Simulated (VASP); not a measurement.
# BiMo: structure and properties in VASP

What structure does BiMo take at this level, and what are its properties? The steps: relaxing cell and atoms (PBEsol), second relaxation, single point with fields (PBEsol), band structure (PBEsol), density of states (PBEsol), electric field gradients (PBEsol), core levels (PBEsol) and self-consistent run (PBEsol), changed input. The cell is invented: it takes the structure of COD entry 1539074, MoP (space group 187 there), with some of its atoms replaced by other elements, volume scaled by an estimate. It may not be a known or stable phase.

Calculated with VASP 6.6.1; PBEsol; plane waves and PAW (Bi_d, Mo_sv); invented cell.

## (1) Starting point

Before any relaxation, the start is as follows. The structure is hexagonal, space group P-6m2 (No. 187). The conventional cell has a = 3.370 Å, b = 3.370 Å, c = 3.337 Å, α = 90.00°, β = 90.00°, γ = 120.00°. Bi has 6 Mo at 2.56 Å nearest. Nearest to Mo lie 6 Bi at 2.56 Å. It derives from MoP. it takes the structure of COD entry 1539074, MoP (space group 187 there), with some of its atoms replaced by other elements, volume scaled by an estimate. Farther neighbours are not listed.

## (2) Relaxing cell and atoms (PBEsol)

Properties are meant for the cell that this level of theory prefers, so cell and atoms are relaxed first (ISIF = 3) until forces and stress are small; EDIFFG sets the threshold. PBEsol restores the gradient expansion of exchange and is tuned for the cells of solids.

INCAR reads:

```
SYSTEM = BiMo
PREC = Accurate
ENCUT = 400
EDIFF = 1E-06
NELM = 100
ISMEAR = -1
SIGMA = 0.05
LREAL = .FALSE.
ALGO = Normal
GGA = PS
LORBIT = 11
LWAVE = .FALSE.
LCHARG = .FALSE.
IBRION = 2
NSW = 60
ISIF = 3
EDIFFG = -0.01
```

POSCAR reads:

```
BiMo
1.0
    3.3703970000      0.0000000000      0.0000000000
   -1.6851990000      2.9188500000      0.0000000000
    0.0000000000      0.0000000000      3.3369340000
Bi Mo
1 1
Direct
    0.3333333300      0.6666666700      0.5000000000
    0.0000000000      0.0000000000      0.0000000000
```

KPOINTS reads:

```
Automatic mesh
0
Gamma
8 8 7
0 0 0
```

Potentials, in the order of the species: Bi_d and Mo_sv (PBE family, release 64).

Launch:

```sh
mpirun -np 1 vasp_std
```

Output:

```text
[banner, memory and clock lines left out]
running    1 mpi-ranks, on    1 nodes
 distrk:  each k-point on    1 cores,    1 groups
 distr:  one band on    1 cores,    1 groups

 POSCAR found type information on POSCAR BiMo
 POSCAR found :  2 types and       2 ions
|                                                                             |
|               ----> ADVICE to this user running VASP <----                  |
|                                                                             |
|     You enforced a specific xc type in the INCAR file but a different       |
|     [... a line on the potential file left out ...]
|     I HOPE YOU KNOW WHAT YOU ARE DOING!                                     |
|                                                                             |

 LDA part: xc-table for (Slater+PW92), standard interpolation
 POSCAR, INCAR and KPOINTS ok, starting setup
 FFT: planning ... GRIDC
 FFT: planning ... GRID_SOFT
 FFT: planning ... GRID
 WAVECAR not read
 entering main loop
       N       E                     dE             d eps       ncg     rms          rms(c)
DAV:   1     0.270762858352E+03    0.27076E+03   -0.13912E+04  1440   0.179E+03
DAV:   2     0.259973951698E+01   -0.26816E+03   -0.26330E+03  1474   0.480E+02
DAV:   3    -0.130488811795E+02   -0.15649E+02   -0.15105E+02  1780   0.121E+02
DAV:   4    -0.134500698284E+02   -0.40119E+00   -0.39794E+00  1716   0.178E+01
DAV:   5    -0.134594337834E+02   -0.93640E-02   -0.93592E-02  1782   0.275E+00    0.207E+01
DAV:   6    -0.131512174375E+02    0.30822E+00   -0.85011E-01  1534   0.830E+00    0.840E+00
DAV:   7    -0.130857221556E+02    0.65495E-01   -0.90307E-02  1838   0.453E+00    0.331E+00
DAV:   8    -0.130765455904E+02    0.91766E-02   -0.15722E-02  2156   0.128E+00    0.185E-01
DAV:   9    -0.130759709815E+02    0.57461E-03   -0.22438E-03  1578   0.725E-01    0.295E-02
DAV:  10    -0.130759638754E+02    0.71061E-05   -0.71297E-05  2036   0.101E-01    0.185E-02
DAV:  11    -0.130759612693E+02    0.26061E-05   -0.10718E-05  1784   0.413E-02    0.494E-03
DAV:  12    -0.130759618548E+02   -0.58551E-06   -0.73914E-07   856   0.102E-02
   1 F= -.13075962E+02 E0= -.13072234E+02  d E =-.130760E+02
 curvature:   0.00 expect dE= 0.000E+00 dE for cont linesearch  0.000E+00
 trial: gam= 0.00000 g(F)=  0.118E-42 g(S)=  0.128E+02 ort = 0.000E+00 (trialstep = 0.100E+01)
 search vector abs. value=  0.128E+02
 bond charge predicted
       N       E                     dE             d eps       ncg     rms          rms(c)
DAV:   1    -0.264973876887E+03   -0.25190E+03   -0.83825E+03  1490   0.140E+03    0.374E+02
DAV:   2    -0.549752633812E+02    0.21000E+03   -0.97886E+02  1618   0.244E+02    0.161E+02
DAV:   3    -0.221491657480E+02    0.32826E+02   -0.58734E+01  1582   0.607E+01    0.112E+02
DAV:   4    -0.110387662990E+02    0.11110E+02   -0.37074E+01  1540   0.566E+01    0.513E+01
DAV:   5    -0.114702445216E+02   -0.43148E+00   -0.48593E+00  1638   0.138E+01    0.205E+01
DAV:   6    -0.107074126389E+02    0.76283E+00   -0.55144E+00  1606   0.135E+01    0.125E+01
DAV:   7    -0.106126335813E+02    0.94779E-01   -0.25432E-01  1544   0.267E+00    0.794E+00
DAV:   8    -0.106138726181E+02   -0.12390E-02   -0.33157E-02  1664   0.113E+00    0.664E-01
DAV:   9    -0.106129407215E+02    0.93190E-03   -0.46284E-03  1924   0.538E-01    0.371E-01
DAV:  10    -0.106107006426E+02    0.22401E-02   -0.85410E-03  1688   0.517E-01    0.265E-02
DAV:  11    -0.106107267002E+02   -0.26058E-04   -0.24358E-04  1506   0.970E-02    0.316E-02
DAV:  12    -0.106107144809E+02    0.12219E-04   -0.35850E-05  1716   0.327E-02    0.720E-03
DAV:  13    -0.106107154221E+02   -0.94120E-06   -0.23468E-06  1196   0.835E-03
   2 F= -.10610715E+02 E0= -.10588222E+02  d E =0.246525E+01
[... from here on, the cycles between the ionic steps are left out ...]
   3 F= -.14451347E+02 E0= -.14446418E+02  d E =-.137539E+01
   4 F= -.14540159E+02 E0= -.14535603E+02  d E =-.146420E+01
   5 F= -.14552933E+02 E0= -.14548555E+02  d E =-.147697E+01
   6 F= -.14552804E+02 E0= -.14548398E+02  d E =-.147684E+01
   7 F= -.14556147E+02 E0= -.14551695E+02  d E =-.334324E-02
   8 F= -.14564261E+02 E0= -.14559575E+02  d E =-.114569E-01
   9 F= -.14571624E+02 E0= -.14561798E+02  d E =-.188203E-01
  10 F= -.14571596E+02 E0= -.14561078E+02  d E =-.187921E-01
  11 F= -.14565650E+02 E0= -.14553561E+02  d E =0.594562E-02
 trial-energy change:    0.005946  1 .order    0.005877   -0.002518    0.014271
 step:   0.3670(harm=  0.3747)  dis= 0.00000  next Energy=   -14.571780 (dE=-0.185E-03)
 bond charge predicted
       N       E                     dE             d eps       ncg     rms          rms(c)
DAV:   1    -0.146873306559E+02   -0.12168E+00   -0.34929E+00  1566   0.251E+01    0.266E+00
DAV:   2    -0.145883267264E+02    0.99004E-01   -0.34150E-01  1480   0.649E+00    0.691E-01
DAV:   3    -0.145744310164E+02    0.13896E-01   -0.33566E-02  1776   0.234E+00    0.328E-01
DAV:   4    -0.145717797163E+02    0.26513E-02   -0.10500E-02  1850   0.137E+00    0.164E-01
DAV:   5    -0.145717688998E+02    0.10816E-04   -0.81656E-04  1752   0.250E-01    0.329E-02
DAV:   6    -0.145717851641E+02   -0.16264E-04   -0.50455E-05  2016   0.671E-02    0.105E-02
DAV:   7    -0.145717866994E+02   -0.15353E-05   -0.33703E-06  1366   0.167E-02    0.213E-03
DAV:   8    -0.145717870226E+02   -0.32316E-06   -0.33668E-07   746   0.659E-03
  12 F= -.14571787E+02 E0= -.14561001E+02  d E =-.191338E-03
 curvature:  -0.32 expect dE=-0.103E-05 dE for cont linesearch -0.578E-07
 trial: gam=-0.04239 g(F)=  0.346E-42 g(S)=  0.325E-05 ort = 0.176E-04 (trialstep = 0.207E+01)
 search vector abs. value=  0.482E-05
 reached required accuracy - stopping structural energy minimisation
```

Elapsed: 83 s, on 1 MPI rank of Intel Xeon Platinum 8488C (Sapphire Rapids), shared host; peak memory 0.15 GiB.

Lines that name or quote the potential files are left out of all logs, and their timing lines are given in words.

Parts of OUTCAR (step 2):

```text
ion  position               nearest neighbor table
   1  0.333  0.667  0.500-   2 2.56   2 2.56   2 2.56   2 2.56   2 2.56   2 2.56
   2  0.000  0.000  0.000-   1 2.56   1 2.56   1 2.56   1 2.56   1 2.56   1 2.56

  LATTYP: Found a hexagonal cell.
 ALAT       =     3.3703970000
 C/A-ratio  =     0.9900714960

 Subroutine GETGRP returns: Found 12 space group operations
 (whereof 12 operations were pure point group operations)

The static configuration has the point symmetry D_3h.

 Found     40 irreducible k-points:

   k-points           NKPTS =     40   k-points in BZ     NKDIM =     40   number of bands    NBANDS=     18

   dimension x,y,z NGX =    24 NGY =   24 NGZ =   24
   dimension x,y,z NGXF=    48 NGYF=   48 NGZF=   48

   ENCUT  =  400.0 eV  29.40 Ry    5.42 a.u.   5.50  5.50  5.44*2*pi/ulx,y,z

   NELECT =      29.0000    total number of electrons

 k-points in reciprocal lattice and weights: Automatic mesh
   0.00000000  0.00000000  0.00000000       0.002
   0.12500000  0.00000000  0.00000000       0.013
   0.25000000  0.00000000  0.00000000       0.013
   0.37500000  0.00000000  0.00000000       0.013
   0.50000000  0.00000000  0.00000000       0.007
   0.12500000  0.12500000  0.00000000       0.013
   0.25000000  0.12500000  0.00000000       0.027
   0.37500000  0.12500000  0.00000000       0.027
   0.25000000  0.25000000  0.00000000       0.013
[...]
0.25000000  0.25000000  0.42857143       0.027
   0.37500000  0.25000000  0.42857143       0.027

 average (electrostatic) potential at core
       1 -99.5841       2 -70.2547

 E-fermi :  11.1089

 k-point     1 :       0.0000    0.0000    0.0000
  band No.  band energies     occupation
    ...
     12       9.4312      2.00000
     13       9.4312      2.00000
     14       9.6792      2.00000
     15      11.0839      1.24530
     16      11.0839      1.24528
     17      15.5155      0.00000
     18      16.5086      0.00000

 k-point     2 :       0.1250    0.0000    0.0000
  band No.  band energies     occupation
    ...
     11       8.3672      2.00000
     12       8.9764      2.00000
     13       9.0424      2.00000
     14       9.6405      2.00000
     15      11.0611      1.44472
     16      12.0396      0.00000
     17      13.9828      0.00000
     18      15.6791      0.00000

 k-point     3 :       0.2500    0.0000    0.0000
  band No.  band energies     occupation
    ...
     11       7.4724      2.00000
     12       8.3223      2.00000
     13       8.8518      2.00000
     14      10.2144      2.00000
     15      11.0074      1.76787
     16      12.4527      0.00000
     17      13.6107      0.00000
     18      14.2814      0.00000

  Total        0.0081572      0.0081572      0.0012409     -0.0000000     -0.0000000     -0.0000000
  in kB        0.3189372      0.3189374      0.0485174     -0.0000001     -0.0000000     -0.0000000
  external PRESSURE =       0.2287973 kB  Pullay stress =       0.0000000 kB

  energy-cutoff  :      400.00
  volume of cell :       40.98
      direct lattice vectors                 reciprocal lattice vectors
     3.464746892 -0.000000009  0.000000000     0.288621372  0.166635643 -0.000000000
    -1.732373968  3.000559442 -0.000000000     0.000000001  0.333271185 -0.000000000
    -0.000000000  0.000000000  3.941622728    -0.000000000  0.000000000  0.253702617

 POSITION                                       TOTAL-FORCE (eV/Angst)
 -----------------------------------------------------------------------------------
     -0.00000      2.00037      1.97081         0.000000     -0.000000     -0.000000
      0.00000      0.00000      0.00000        -0.000000      0.000000      0.000000
 -----------------------------------------------------------------------------------
    total drift:                                0.000017     -0.000005     -0.000000

  FREE ENERGIE OF THE ION-ELECTRON SYSTEM (eV)
  ---------------------------------------------------
  free  energy   TOTEN  =       -14.5717870226 eV

  energy  without entropy=      -14.5502146060  energy(sigma->0) =      -14.56100081

 reached required accuracy - stopping structural energy minimisation

 total charge
# of ion       s       p       d       tot
------------------------------------------
    1        1.420   1.651   9.989  13.059
    2        2.226   6.100   4.068  12.394
--------------------------------------------------
tot          3.646   7.750  14.057  25.453

[... 3 further parts left out ...]
```

CONTCAR:

```
BiMo
   1.00000000000000
     3.4647468923478004   -0.0000000088585379    0.0000000000000000
    -1.7323739678424717    3.0005594419149406   -0.0000000000000000
    -0.0000000000000000    0.0000000000000001    3.9416227284436212
  Bi              Mo
     1     1
Direct
     0.3333333300000021    0.6666666699999979    0.5000000000000000
     0.0000000000000000    0.0000000000000000    0.0000000000000000
```

This run has no spin polarisation. Its electron count is odd, so without a moment it is a metal by construction. The k-mesh is coarse for a metal. The PAW data sets were made with PBE, which is usual practice but a small mismatch for other functionals. After so large a change of volume the plane waves of the start cell no longer fit, so the final stress carries a basis-set error. The run keeps the 12 symmetry operations of its start, so it cannot find a distortion of lower symmetry.

The steps of the relaxation:

| step | energy less that of the first step (eV) | largest force (eV/Å) | pressure (GPa) | volume (Å³) |
| --- | --- | --- | --- | --- |
| 1 | 0.0000 | 0.0000 | 64.03 | 32.83 |
| 2 | 2.4652 | 0.0000 | -25.68 | 74.69 |
| 3 | -1.3754 | 0.0000 | -9.12 | 45.16 |
| 4 | -1.4642 | 0.0000 | -3.67 | 43.00 |
| 5 | -1.4770 | 0.0000 | 0.09 | 41.83 |
| 6 | -1.4768 | 0.0000 | -0.49 | 42.02 |
| 7 | -1.4802 | 0.0000 | -0.56 | 41.93 |
| 8 | -1.4883 | 0.0000 | -0.39 | 41.62 |
| 9 | -1.4957 | 0.0000 | 0.36 | 40.94 |
| 10 | -1.4956 | 0.0000 | 0.47 | 40.86 |
| 11 | -1.4897 | 0.0000 | -2.52 | 41.64 |
| 12 | -1.4958 | 0.0000 | 0.02 | 40.98 |

| cell as run | before | after | change |
| --- | --- | --- | --- |
| a (Å) | 3.370 | 3.465 | +2.8 % |
| b (Å) | 3.370 | 3.465 | +2.8 % |
| c (Å) | 3.337 | 3.942 | +18.1 % |
| volume (Å³/atom) | 16.41 | 20.49 | +24.8 % |

Final coordinates:

```
Bi Mo
1.0
     3.46475    0.00000    0.00000
    -1.73237    3.00056    0.00000
     0.00000    0.00000    3.94162
Bi Mo
1 1
Direct
  0.33333 0.66667 0.50000
  0.00000 0.00000 0.00000
```

Numbers from this step:

```yaml
electrons: 29
bands: 18
irreducible_k_points: 40
symmetry_operations: 12
free_energy_toten: -14.57 eV
energy_at_zero_smearing: -14.56 eV
fermi_energy: 11.11 eV
pressure: 0.02288 GPa
metallic: yes
scf_cycles_over_all_ionic_steps: 102
```

It ends with forces that vanish by symmetry and a pressure of 0.02 GPa.

(Continued in part 2 of 4.)

[Lines on the potential files, build, host, timing and source positions are cut from VASP's logs without a mark.]

[Logs are printed without paths, hosts, clocks, repeated set-up lines and the standing remarks that a program may print on its own settings, such as how far it seeks lower states.]

[Hosts, paths, dates, database ids (printed as entryN), source tags and the programs' standing remarks are cut or masked in the printed files.]

[A measured line is paired with the nearest computed mode of its activity, which favours agreement.]

[In band tables of VASP the shares of atoms and orbitals are scaled to a sum of 1 inside the atoms' spheres.]
